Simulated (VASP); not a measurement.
OSZICAR of a VASP run on TiS$_{2}$ (1T layered):

**OSZICAR**
```
       N       E                     dE             d eps       ncg     rms          rms(c)
DAV:   1     0.182819966795E+03    0.18282E+03   -0.10406E+04  1600   0.124E+03
DAV:   2    -0.548101044306E+01   -0.18830E+03   -0.18586E+03  1784   0.340E+02
DAV:   3    -0.236154779760E+02   -0.18134E+02   -0.17970E+02  2528   0.100E+02
DAV:   4    -0.240333147321E+02   -0.41784E+00   -0.41762E+00  2112   0.157E+01
DAV:   5    -0.240506279197E+02   -0.17313E-01   -0.17312E-01  2544   0.269E+00    0.140E+01
DAV:   6    -0.212885282637E+02    0.27621E+01   -0.49113E+01  2312   0.527E+01    0.127E+01
DAV:   7    -0.202905340524E+02    0.99799E+00   -0.30175E+01  2296   0.368E+01    0.593E+00
DAV:   8    -0.199475840064E+02    0.34295E+00   -0.53520E+00  2064   0.174E+01    0.316E+00
DAV:   9    -0.198776775999E+02    0.69906E-01   -0.43325E-01  2040   0.516E+00    0.895E-01
DAV:  10    -0.198740287303E+02    0.36489E-02   -0.68924E-02  2200   0.197E+00    0.438E-01
DAV:  11    -0.198789267483E+02   -0.48980E-02   -0.54486E-02  2288   0.153E+00    0.527E-01
DAV:  12    -0.198740215729E+02    0.49052E-02   -0.32917E-02  2328   0.121E+00    0.488E-02
DAV:  13    -0.198741170225E+02   -0.95450E-04   -0.50698E-04  1840   0.186E-01    0.524E-02
DAV:  14    -0.198740724593E+02    0.44563E-04   -0.23567E-04  2440   0.107E-01    0.107E-02
DAV:  15    -0.198740728668E+02   -0.40751E-06   -0.10107E-05  1928   0.217E-02    0.622E-03
DAV:  16    -0.198740730987E+02   -0.23186E-06   -0.12508E-06  1288   0.775E-03
   1 F= -.19874073E+02 E0= -.19873740E+02  d E =-.133292E-02
```

Question: Which electronic solver shows in the log?

Answer: It is blocked Davidson (ALGO = Normal, or the opening steps of other solvers). The INCAR had ALGO = Normal.

Question: Can the final energy be trusted as converged?

Answer: The calculation finished and met its thresholds. It stopped with EDIFF = 1E-6, NELM = 100 (PBE GGA, plane waves, VASP's PBE PAW potentials (set 64)).

The compound is TiS2 in the 1T layered structure. The cell was not relaxed at this level. The run is one of a series of settings (ISMEAR = 2, SIGMA = 0.3 against the base run), some of them coarse on purpose.
